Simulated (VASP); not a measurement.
Data:

```yaml
crystal:
  lattice:
    - [-1.88364, 1.88364, 3.35613]
    - [1.88364, -1.88364, 3.35613]
    - [1.88364, 1.88364, -3.35613]
  atoms:
    - { symbol: Ba, position: [0.00000, 0.00000, 0.00000] }
    - { symbol: O, position: [0.39070, 0.39070, 0.00000] }
    - { symbol: O, position: [0.60930, 0.60930, 0.00000] }
```

The numbers are results of LDA (Ceperley-Alder, Perdew-Zunger), VASP's LDA PAW potentials (set 64) (plane waves; VASP), not measurements. Settings: 650 eV cut-off, 8×8×8 Γ-centred mesh, Gaussian smearing of 0.050 eV, potentials Ba_sv O.

**Question.** Give the elastic stiffness tensor with the ions relaxed (GPa, in the frame of the cell).

**Answer.** 
```
      xx    yy    zz    yz    xz    xy
--  ----  ----  ----  ----  ----  ----
xx   151  82.9  36.5   0.0   0.0   0.0
yy  82.9   151  36.5   0.0   0.0   0.0
zz  36.5  36.5   189   0.0   0.0   0.0
yz   0.0   0.0   0.0  30.2   0.0   0.0
xz   0.0   0.0   0.0   0.0  30.2   0.0
xy   0.0   0.0   0.0   0.0   0.0  65.9
```

**Question.** Predict the Hill bulk modulus, Hill shear modulus, Young's modulus, Poisson's ratio.

**Answer.** 
```json
{
  "hill_bulk_modulus": "89.2 GPa",
  "hill_shear_modulus": "44.0 GPa",
  "Young's modulus": "113 GPa",
  "Poisson's ratio": "0.288"
}
```

The structure comes from a computed database's BaO2 entry (I4/mmm); how it stands against other phases isn't given here. It was relaxed first, which changed the volume by -6 %.
